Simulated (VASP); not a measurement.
All values below come from PBE GGA, VASP's PBE PAW potentials (set 64) (plane waves; VASP).

VASP ran on this input.

**INCAR**
```
ALGO = Fast
EDIFF = 1E-5
EDIFFG = -0.03
ENCUT = 400
GGA = PE
IBRION = 2
ISIF = 2
ISMEAR = 0
ISPIN = 2
ISYM = 0
LASPH = T
LCHARG = F
LORBIT = 10
LREAL = Auto
LWAVE = F
MAGMOM = 63*0.0317
NELECT = 440.0
NELM = 100
NELMIN = 4
NSW = 60
NUPDOWN = 2
PREC = Normal
SIGMA = 0.05
SYSTEM = Na31Cl32
```

**POSCAR**
```
Na31Cl32
1.0
 11.3688618036   0.0000000000   0.0000000000
  0.0000000000  11.3688618036   0.0000000000
  0.0000000000   0.0000000000  11.3688618036
Na Cl
31 32
Cart
  5.6844309018   0.0000000000   0.0000000000
  8.5266463527   2.8422154509   0.0000000000
  8.5266463527   0.0000000000   2.8422154509
  0.0000000000   0.0000000000   0.0000000000
  2.8422154509   2.8422154509   0.0000000000
  5.6844309018   5.6844309018   0.0000000000
  8.5266463527   8.5266463527   0.0000000000
  2.8422154509   0.0000000000   2.8422154509
  5.6844309018   2.8422154509   2.8422154509
  8.5266463527   5.6844309018   2.8422154509
  5.6844309018   0.0000000000   5.6844309018
  8.5266463527   2.8422154509   5.6844309018
  8.5266463527   0.0000000000   8.5266463527
  0.0000000000   5.6844309018   0.0000000000
  2.8422154509   8.5266463527   0.0000000000
  0.0000000000   2.8422154509   2.8422154509
  2.8422154509   5.6844309018   2.8422154509
  5.6844309018   8.5266463527   2.8422154509
  0.0000000000   0.0000000000   5.6844309018
  2.8422154509   2.8422154509   5.6844309018
  8.5266463527   8.5266463527   5.6844309018
  2.8422154509   0.0000000000   8.5266463527
  5.6844309018   2.8422154509   8.5266463527
  8.5266463527   5.6844309018   8.5266463527
  0.0000000000   8.5266463527   2.8422154509
  0.0000000000   5.6844309018   5.6844309018
  2.8422154509   8.5266463527   5.6844309018
  0.0000000000   2.8422154509   8.5266463527
  2.8422154509   5.6844309018   8.5266463527
  5.6844309018   8.5266463527   8.5266463527
  0.0000000000   8.5266463527   8.5266463527
  8.5266463527   2.8422154509   2.8422154509
  0.0000000000   5.6844309018   2.8422154509
  0.0000000000   2.8422154509   5.6844309018
  2.8422154509   2.8422154509   2.8422154509
  5.6731075154   5.6678437324   2.8435456077
  8.5266463527   8.5266463527   2.8422154509
  0.0000000000   0.0000000000   2.8422154509
  5.6416839814   2.7950460433   5.6494034386
  8.5313416926   5.7315320963   5.7244720331
  0.0000000000   8.5266463527   5.6844309018
  8.5266463527   2.8422154509   8.5266463527
  0.0000000000   5.6844309018   8.5266463527
  0.0000000000   2.8422154509   0.0000000000
  2.8422154509   8.5266463527   2.8422154509
  5.6844309018   0.0000000000   2.8422154509
  2.8540731738   5.6607836692   5.7020526376
  5.6950948942   8.5458824669   5.6885009543
  8.5266463527   0.0000000000   5.6844309018
  2.8422154509   2.8422154509   8.5266463527
  5.6966637971   5.7316344160   8.5433358418
  8.5266463527   8.5266463527   8.5266463527
  0.0000000000   0.0000000000   8.5266463527
  5.6844309018   2.8422154509   0.0000000000
  8.5266463527   5.6844309018   0.0000000000
  0.0000000000   8.5266463527   0.0000000000
  2.8422154509   0.0000000000   5.6844309018
  2.8422154509   8.5266463527   8.5266463527
  5.6844309018   0.0000000000   8.5266463527
  2.8422154509   5.6844309018   0.0000000000
  5.6844309018   8.5266463527   0.0000000000
  8.5266463527   0.0000000000   0.0000000000
  2.8422154509   0.0000000000   0.0000000000
```

File KPOINTS:
```
Automatic
0
G
1 1 1
0 0 0
```

POTCAR, in this order: Na_pv Cl (PBE.64 set). Program: vasp_gam.

The run wrote:

### OSZICAR
```
       N       E                     dE             d eps       ncg     rms          rms(c)
DAV:   1     0.587390752428E+04    0.58739E+04   -0.19726E+05  1188   0.153E+03
DAV:   2     0.818102269789E+03   -0.50558E+04   -0.49107E+04  1220   0.434E+02
DAV:   3    -0.121289336085E+03   -0.93939E+03   -0.91710E+03  1214   0.201E+02
DAV:   4    -0.211566708048E+03   -0.90277E+02   -0.89257E+02  1328   0.549E+01
DAV:   5    -0.214570369527E+03   -0.30037E+01   -0.29892E+01  1352   0.109E+01    0.115E+01
RMM:   6    -0.209653568509E+03    0.49168E+01   -0.94218E+00  1168   0.442E+00    0.775E+00
RMM:   7    -0.209355751509E+03    0.29782E+00   -0.85565E+00  1166   0.364E+00    0.616E+00
RMM:   8    -0.209550117614E+03   -0.19437E+00   -0.12620E+00  1343   0.217E+00    0.478E+00
RMM:   9    -0.209624780173E+03   -0.74663E-01   -0.34975E-01  1184   0.970E-01    0.401E+00
RMM:  10    -0.209619635407E+03    0.51448E-02   -0.25466E-01  1203   0.792E-01    0.214E+00
RMM:  11    -0.209637508001E+03   -0.17873E-01   -0.10677E-01  1242   0.560E-01    0.141E+00
RMM:  12    -0.209631610960E+03    0.58970E-02   -0.28257E-02  1325   0.312E-01    0.792E-01
RMM:  13    -0.209627428763E+03    0.41822E-02   -0.12761E-02  1338   0.177E-01    0.466E-01
RMM:  14    -0.209627116092E+03    0.31267E-03   -0.44370E-03  1333   0.102E-01    0.260E-01
RMM:  15    -0.209628158322E+03   -0.10422E-02   -0.36573E-03  1232   0.855E-02    0.197E-01
RMM:  16    -0.209628793848E+03   -0.63553E-03   -0.90070E-04  1150   0.530E-02    0.200E-01
RMM:  17    -0.209628756336E+03    0.37511E-04   -0.43096E-04  1061   0.425E-02    0.833E-02
RMM:  18    -0.209628738841E+03    0.17496E-04   -0.13771E-04  1094   0.228E-02    0.539E-02
RMM:  19    -0.209628728504E+03    0.10337E-04   -0.33463E-05   887   0.115E-02    0.275E-02
RMM:  20    -0.209628731931E+03   -0.34267E-05   -0.91484E-06   625   0.677E-03
   1 F= -.20962873E+03 E0= -.20959929E+03  d E =-.209629E+03  mag=     2.0000
       N       E                     dE             d eps       ncg     rms          rms(c)
DAV:   1    -0.209635121436E+03   -0.63929E-02   -0.14777E+00  1200   0.200E+00    0.397E-01
RMM:   2    -0.209638777249E+03   -0.36558E-02   -0.41654E-02  1352   0.434E-01    0.134E-01
RMM:   3    -0.209639471893E+03   -0.69464E-03   -0.76323E-03  1278   0.195E-01    0.154E-01
RMM:   4    -0.209639525567E+03   -0.53674E-04   -0.13458E-03  1443   0.835E-02    0.113E-01
RMM:   5    -0.209639485970E+03    0.39597E-04   -0.75061E-05   932   0.180E-02    0.985E-02
RMM:   6    -0.209639428752E+03    0.57218E-04   -0.84196E-05   841   0.134E-02    0.774E-02
RMM:   7    -0.209639405025E+03    0.23727E-04   -0.41564E-04  1069   0.203E-02    0.362E-02
RMM:   8    -0.209639405086E+03   -0.61220E-07   -0.24523E-05   858   0.101E-02
   2 F= -.20963941E+03 E0= -.20961027E+03  d E =-.106732E-01  mag=     2.0000
       N       E                     dE             d eps       ncg     rms          rms(c)
DAV:   1    -0.209628100285E+03    0.11305E-01   -0.13319E+01  1176   0.614E+00    0.121E+00
RMM:   2    -0.209658010495E+03   -0.29910E-01   -0.34395E-01  1318   0.134E+00    0.310E-01
RMM:   3    -0.209665697632E+03   -0.76871E-02   -0.80692E-02  1340   0.644E-01    0.499E-01
RMM:   4    -0.209666141184E+03   -0.44355E-03   -0.11986E-02  1390   0.259E-01    0.380E-01
RMM:   5    -0.209665837878E+03    0.30331E-03   -0.63595E-04  1238   0.548E-02    0.334E-01
RMM:   6    -0.209665170306E+03    0.66757E-03   -0.13152E-03   983   0.463E-02    0.235E-01
RMM:   7    -0.209665111514E+03    0.58792E-04   -0.34076E-03  1222   0.602E-02    0.117E-01
RMM:   8    -0.209665114883E+03   -0.33683E-05   -0.18161E-04  1255   0.271E-02    0.747E-02
RMM:   9    -0.209665086349E+03    0.28534E-04   -0.11563E-05   656   0.778E-03    0.724E-02
RMM:  10    -0.209665058155E+03    0.28194E-04   -0.86554E-04  1260   0.282E-02    0.333E-02
RMM:  11    -0.209665031827E+03    0.26328E-04   -0.61556E-05  1009   0.117E-02    0.166E-02
RMM:  12    -0.209665028831E+03    0.29954E-05   -0.24018E-05   691   0.583E-03
   3 F= -.20966503E+03 E0= -.20963681E+03  d E =-.362969E-01  mag=     2.0000
       N       E                     dE             d eps       ncg     rms          rms(c)
DAV:   1    -0.209533746779E+03    0.13129E+00   -0.53376E+01  1136   0.116E+01    0.259E+00
RMM:   2    -0.209656146517E+03   -0.12240E+00   -0.13965E+00  1310   0.272E+00    0.528E-01
RMM:   3    -0.209689594023E+03   -0.33448E-01   -0.35250E-01  1359   0.128E+00    0.100E+00
RMM:   4    -0.209691282203E+03   -0.16882E-02   -0.47746E-02  1361   0.460E-01    0.771E-01
RMM:   5    -0.209690336317E+03    0.94589E-03   -0.27913E-03  1297   0.109E-01    0.693E-01
RMM:   6    -0.209687224668E+03    0.31116E-02   -0.70066E-03  1002   0.985E-02    0.444E-01
RMM:   7    -0.209687287129E+03   -0.62460E-04   -0.12072E-02  1201   0.117E-01    0.211E-01
RMM:   8    -0.209687335476E+03   -0.48348E-04   -0.66538E-04  1348   0.527E-02    0.154E-01
RMM:   9    -0.209687146665E+03    0.18881E-03   -0.11102E-04   925   0.166E-02    0.133E-01
RMM:  10    -0.209687137384E+03    0.92813E-05   -0.37915E-03  1355   0.580E-02    0.602E-02
RMM:  11    -0.209686970905E+03    0.16648E-03   -0.47983E-04  1165   0.254E-02    0.376E-02
RMM:  12    -0.209686968812E+03    0.20922E-05   -0.61293E-05   960   0.106E-02
   4 F= -.20968697E+03 E0= -.20966082E+03  d E =-.582369E-01  mag=     2.0000
       N       E                     dE             d eps       ncg     rms          rms(c)
DAV:   1    -0.209686363433E+03    0.60747E-03   -0.23212E-01  1208   0.731E-01    0.168E-01
RMM:   2    -0.209686885920E+03   -0.52249E-03   -0.58539E-03  1305   0.163E-01    0.312E-02
RMM:   3    -0.209687012056E+03   -0.12614E-03   -0.13591E-03  1291   0.771E-02    0.585E-02
RMM:   4    -0.209687017655E+03   -0.55988E-05   -0.19104E-04  1019   0.292E-02    0.426E-02
RMM:   5    -0.209687012709E+03    0.49460E-05   -0.11305E-05   658   0.846E-03
   5 F= -.20968701E+03 E0= -.20966100E+03  d E =-.582808E-01  mag=     2.0000
       N       E                     dE             d eps       ncg     rms          rms(c)
DAV:   1    -0.209685391476E+03    0.16262E-02   -0.15374E+00  1144   0.212E+00    0.484E-01
RMM:   2    -0.209689537585E+03   -0.41461E-02   -0.46852E-02  1305   0.493E-01    0.839E-02
RMM:   3    -0.209690515126E+03   -0.97754E-03   -0.10483E-02  1340   0.231E-01    0.191E-01
RMM:   4    -0.209690521542E+03   -0.64156E-05   -0.11140E-03  1375   0.836E-02    0.145E-01
RMM:   5    -0.209690476602E+03    0.44940E-04   -0.70960E-05   981   0.190E-02    0.129E-01
RMM:   6    -0.209690355007E+03    0.12159E-03   -0.58720E-04  1096   0.270E-02    0.564E-02
RMM:   7    -0.209690389195E+03   -0.34187E-04   -0.25513E-04  1059   0.203E-02    0.310E-02
RMM:   8    -0.209690381948E+03    0.72472E-05   -0.12930E-05   687   0.887E-03
   6 F= -.20969038E+03 E0= -.20966477E+03  d E =-.336924E-02  mag=     2.0000
       N       E                     dE             d eps       ncg     rms          rms(c)
DAV:   1    -0.209668401839E+03    0.21987E-01   -0.75604E+00  1128   0.472E+00    0.108E+00
RMM:   2    -0.209689039714E+03   -0.20638E-01   -0.23423E-01  1311   0.110E+00    0.187E-01
RMM:   3    -0.209693825648E+03   -0.47859E-02   -0.51510E-02  1342   0.517E-01    0.423E-01
RMM:   4    -0.209693862889E+03   -0.37242E-04   -0.55595E-03  1387   0.189E-01    0.323E-01
RMM:   5    -0.209693642760E+03    0.22013E-03   -0.35100E-04  1245   0.431E-02    0.288E-01
RMM:   6    -0.209693057695E+03    0.58507E-03   -0.31100E-03  1205   0.625E-02    0.121E-01
RMM:   7    -0.209693245063E+03   -0.18737E-03   -0.12180E-03  1119   0.456E-02    0.703E-02
RMM:   8    -0.209693208642E+03    0.36421E-04   -0.61991E-05   993   0.199E-02    0.648E-02
RMM:   9    -0.209693085859E+03    0.12278E-03   -0.36509E-04  1132   0.205E-02    0.270E-02
RMM:  10    -0.209693084765E+03    0.10933E-05   -0.14044E-04  1165   0.155E-02    0.235E-02
RMM:  11    -0.209693082032E+03    0.27336E-05   -0.71440E-06   585   0.570E-03
   7 F= -.20969308E+03 E0= -.20966829E+03  d E =-.606932E-02  mag=     2.0000
```

OUTCAR:
```
------------------------ aborting loop because EDIFF is reached ----------------------------------------
  FORCE on cell =-STRESS in cart. coord.  units (eV):
  Direction    XX          YY          ZZ          XY          YZ          ZX
  --------------------------------------------------------------------------------------
  Total       -5.7030353     -5.6834025     -5.6944234      0.0174142      0.0134869      0.0095610
  in kB       -6.2182142     -6.1968079     -6.2088243      0.0189873      0.0147052      0.0104247
  external PRESSURE =      -6.2079488 kB  Pullay stress =       0.0000000 kB
  volume of cell :     1469.44
      direct lattice vectors                 reciprocal lattice vectors
    11.368861804  0.000000000  0.000000000     0.087959553  0.000000000  0.000000000
     0.000000000 11.368861804  0.000000000     0.000000000  0.087959553  0.000000000
     0.000000000  0.000000000 11.368861804     0.000000000  0.000000000  0.087959553
  FREE ENERGIE OF THE ION-ELECTRON SYSTEM (eV)
  ---------------------------------------------------
  free  energy   TOTEN  =      -209.6930820318 eV

  energy  without entropy=     -209.6435019789  energy(sigma->0) =     -209.66829201

 total charge

# of ion       s       p       d       tot
------------------------------------------
    1        0.040   5.977   0.000   6.017
    2        0.040   5.976   0.000   6.016
    3        0.040   5.976   0.000   6.016
    4        0.040   5.976   0.000   6.016
    5        0.040   5.976   0.000   6.016
    6        0.043   5.979   0.000   6.022
    7        0.040   5.976   0.000   6.016
    8        0.040   5.976   0.000   6.016
    9        0.040   5.976   0.000   6.016
   10        0.040   5.976   0.000   6.015
   11        0.043   5.979   0.000   6.022
   12        0.040   5.976   0.000   6.015
   13        0.040   5.976   0.000   6.016
   14        0.040   5.977   0.000   6.017
   15        0.040   5.976   0.000   6.016
   16        0.040   5.976   0.000   6.016
   17        0.040   5.976   0.000   6.016
   18        0.040   5.976   0.000   6.015
   19        0.040   5.977   0.000   6.017
   20        0.040   5.976   0.000   6.016
   21        0.040   5.976   0.000   6.016
   22        0.040   5.976   0.000   6.016
   23        0.040   5.976   0.000   6.015
   24        0.040   5.976   0.000   6.016
   25        0.040   5.976   0.000   6.016
   26        0.043   5.979   0.000   6.022
   27        0.040   5.976   0.000   6.015
   28        0.040   5.976   0.000   6.016
   29        0.040   5.976   0.000   6.015
   30        0.040   5.976   0.000   6.016
   31        0.040   5.976   0.000   6.016
   32        1.589   3.564   0.000   5.153
   33        1.590   3.558   0.000   5.148
   34        1.590   3.558   0.000   5.148
   35        1.589   3.564   0.000   5.153
   36        1.593   3.539   0.000   5.132
   37        1.589   3.564   0.000   5.153
   38        1.589   3.567   0.000   5.155
   39        1.593   3.540   0.000   5.132
   40        1.593   3.539   0.000   5.131
   41        1.590   3.558   0.000   5.148
   42        1.589   3.564   0.000   5.153
   43        1.590   3.558   0.000   5.148
   44        1.589   3.567   0.000   5.155
   45        1.589   3.564   0.000   5.153
   46        1.590   3.559   0.000   5.148
   47        1.593   3.539   0.000   5.131
   48        1.593   3.539   0.000   5.132
   49        1.590   3.559   0.000   5.148
   50        1.589   3.564   0.000   5.153
   51        1.593   3.539   0.000   5.132
   52        1.589   3.564   0.000   5.153
   53        1.589   3.567   0.000   5.155
   54        1.590   3.558   0.000   5.148
   55        1.590   3.558   0.000   5.148
   56        1.589   3.567   0.000   5.155
   57        1.590   3.559   0.000   5.148
   58        1.589   3.564   0.000   5.153
   59        1.590   3.559   0.000   5.148
   60        1.590   3.559   0.000   5.148
   61        1.590   3.558   0.000   5.148
   62        1.589   3.567   0.000   5.155
   63        1.589   3.567   0.000   5.155
--------------------------------------------------
tot         52.119 299.120   0.000 351.239

 magnetization (x)

# of ion       s       p       d       tot
------------------------------------------
    1       -0.000   0.000   0.000  -0.000
    2       -0.000   0.000   0.000  -0.000
    3       -0.000   0.000   0.000  -0.000
    4       -0.000   0.000   0.000  -0.000
    5       -0.000   0.000   0.000  -0.000
    6       -0.000   0.001   0.000   0.000
    7       -0.000   0.000   0.000  -0.000
    8       -0.000   0.000   0.000  -0.000
    9       -0.000   0.000   0.000  -0.000
   10       -0.000   0.000   0.000  -0.000
   11       -0.000   0.001   0.000   0.000
   12       -0.000   0.000   0.000  -0.000
   13       -0.000   0.000   0.000  -0.000
   14       -0.000   0.000   0.000  -0.000
   15       -0.000   0.000   0.000  -0.000
   16       -0.000   0.000   0.000  -0.000
   17       -0.000   0.000   0.000  -0.000
   18       -0.000   0.000   0.000  -0.000
...
```
(Selected blocks of OUTCAR.)

**CONTCAR**
```
Na31Cl32
   1.00000000000000
    11.3688618035999998    0.0000000000000000    0.0000000000000000
     0.0000000000000000   11.3688618035999998    0.0000000000000000
     0.0000000000000000    0.0000000000000000   11.3688618035999998
  Na              Cl
    31    32
Direct
     0.5000019140969454    0.0000836825541713    0.9998975006748528
     0.7499174948209711    0.2500417576407832    0.9999902382162704
     0.7499632044430874    0.0001069460987841    0.2500535800889750
     0.0000110083193513    0.9999781038493669    0.9999882639213374
     0.2500336572873450    0.2499934064327467    0.9998580027314192
     0.5000034182575864    0.5000862464342313    0.0003290522357314
     0.7499722679384306    0.7500113155011406    0.0002408441397406
     0.2500269790889505    0.9997412230149816    0.2500242185278658
     0.4998591193980023    0.2528666369616345    0.2528745891273851
     0.7467232448893911    0.5000969727011521    0.2537474449415231
     0.4998960939920580    0.9997846682816911    0.4998922929338854
     0.7462653442047530    0.2536341654940663    0.5000420274375578
     0.7499788928663161    0.0004552856555313    0.7499956591960537
     0.0000188214227985    0.4999967911278193    0.0002054777200670
     0.2500385164523258    0.7499579699975344    0.0001047322065757
     0.9997125589487768    0.2500276602227739    0.2500192933585090
     0.2531227634994820    0.4999234420469877    0.2533794627705150
     0.4999651667054550    0.7465838399355671    0.2532922335041777
     0.9998991471661391    0.0000557264094667    0.5000043864224669
     0.2527786205817438    0.2527233122400067    0.4999889420454310
     0.7469628373945084    0.7474150433347134    0.5001195989274411
     0.2500463004876151    0.0000618252018750    0.7499915739381751
     0.4999328700963824    0.2536422951231954    0.7463434680794855
     0.7469520561523763    0.5002943221797248    0.7474039625546249
     0.0000401631974296    0.7499344262407991    0.2500307123315266
     0.0001153000646165    0.5000674782765804    0.5001784814984368
     0.2533925791152564    0.7465173825384475    0.5000464892005299
     0.9998598791534501    0.2500259316899309    0.7499299976561140
     0.2534384448500297    0.5000922208786096    0.7470965184105209
     0.5000404561519239    0.7473865866501118    0.7468988137164718
     0.0001711622124569    0.7500153418295851    0.7499698667368159
     0.7500343735741933    0.2498539064035723    0.2497826835638313
     0.9999516685384019    0.5000522135284747    0.2495569493665639
     0.9997788001671606    0.2495237762575079    0.5001376877876098
     0.2497527466760734    0.2496915149515652    0.2497771558333529
     0.4999190870757267    0.4997235435268450    0.2424838118118519
     0.7503566285117971    0.7502785519435078    0.2499611553614937
     0.9999208423500642    0.9999314884120111    0.2498504785668507
     0.4996027330497712    0.2417334398491013    0.4997312850906943
     0.7576822033644975    0.5003931580108075    0.5003803833056985
     0.0000772592624249    0.7505570109112732    0.4999788479016369
     0.7502030439030717    0.2499979787025247    0.7502541106000189
     0.0000212461519340    0.4999959755406764    0.7507468559641125
     0.9997419436273997    0.2499619846147957    0.9998417334455650
     0.2498033207577407    0.7499986878255790    0.2497372518664509
     0.4999729794047014    0.9999032743715460    0.2491298587723350
     0.2424867820784761    0.4997287569209902    0.5001318820716001
     0.5002035397908250    0.7578393555247357    0.5002028984585583
     0.7507590744018415    0.0001349065390802    0.4999228287998340
     0.2497148219859764    0.2497749216494963    0.7501245201724608
     0.5001108649497993    0.5003831768289756    0.7580439149681526
     0.7502696997034511    0.7504785973478315    0.7502873158104920
     0.0000361605457129    0.0001986254935249    0.7501333914184876
     0.5000899924725465    0.2494452950374140    0.9998567574794852
     0.7507471018563645    0.4999887093746284    0.0002804258119473
     0.0001153364032476    0.7499863392260020    0.0001558338041626
     0.2491170337256960    0.9998923016858320    0.4999666255536733
     0.2499051481997283    0.7502964336311424    0.7503369655707383
     0.4999281202006493    0.0001014765092292    0.7506643636436383
     0.2493169199572151    0.5001014107810832    0.0002812666726148
     0.4999282600439223    0.7506309024048822    0.0001092449611288
     0.7501813896262787    0.0002154587374220    0.0001304158486645
     0.2498445943873562    0.9999038209139335    0.0000173744658145
```

**OUTCAR**
```
 val. band max:       -1.0189331618   @ k =   0.0000   0.0000   0.0000

 cond. band min:      -0.9560956447   @ k =   0.0000   0.0000   0.0000


 Fermi energy:        -0.7239535200

 spin component 1

 k-point     1 :       0.0000    0.0000    0.0000
  band No.  band energies     occupation
      1     -21.8373      1.00000
      2     -21.8362      1.00000
      3     -21.8361      1.00000
      4     -21.8360      1.00000
      5     -21.8341      1.00000
      6     -21.8328      1.00000
      7     -21.8325      1.00000
      8     -21.8323      1.00000
      9     -21.8318      1.00000
     10     -21.8311      1.00000
     11     -21.8308      1.00000
     12     -21.8305      1.00000
     13     -21.8296      1.00000
     14     -21.8280      1.00000
     15     -21.8276      1.00000
     16     -21.8269      1.00000
     17     -21.8267      1.00000
     18     -21.8265      1.00000
     19     -21.8264      1.00000
     20     -21.8260      1.00000
     21     -21.8256      1.00000
     22     -21.8252      1.00000
     23     -21.8248      1.00000
     24     -21.8244      1.00000
     25     -21.8241      1.00000
     26     -21.8234      1.00000
     27     -21.8231      1.00000
     28     -21.8227      1.00000
     29     -21.8222      1.00000
     30     -21.8221      1.00000
     31     -21.8215      1.00000
     32     -21.8212      1.00000
     33     -21.8210      1.00000
     34     -21.8206      1.00000
     35     -21.8203      1.00000
     36     -21.8187      1.00000
     37     -21.8143      1.00000
     38     -21.8139      1.00000
     39     -21.8138      1.00000
     40     -21.8126      1.00000
     41     -21.8123      1.00000
     42     -21.8121      1.00000
     43     -21.8112      1.00000
     44     -21.8106      1.00000
     45     -21.8104      1.00000
     46     -21.8091      1.00000
     47     -21.8090      1.00000
     48     -21.8080      1.00000
     49     -21.8047      1.00000
...
```

The cell is charged, with a uniform compensating background. The supercell is sampled at Γ alone, which is coarse: total energies, pressure and levels can be off, energies of defects by several tenths of an eV.

The cell is a supercell with a defect, built from NaCl (rock salt): vac_Na, charge +1. This charge leaves two holes in the Cl 3p valence band, here held at parallel spin (NUPDOWN = 2); no other spin state was run. They spread over all the Cl atoms, as PBE tends to delocalise holes. The "cond. band min" in the log is thus an empty valence level, and its distance to the "val. band max" isn't the band gap of NaCl.
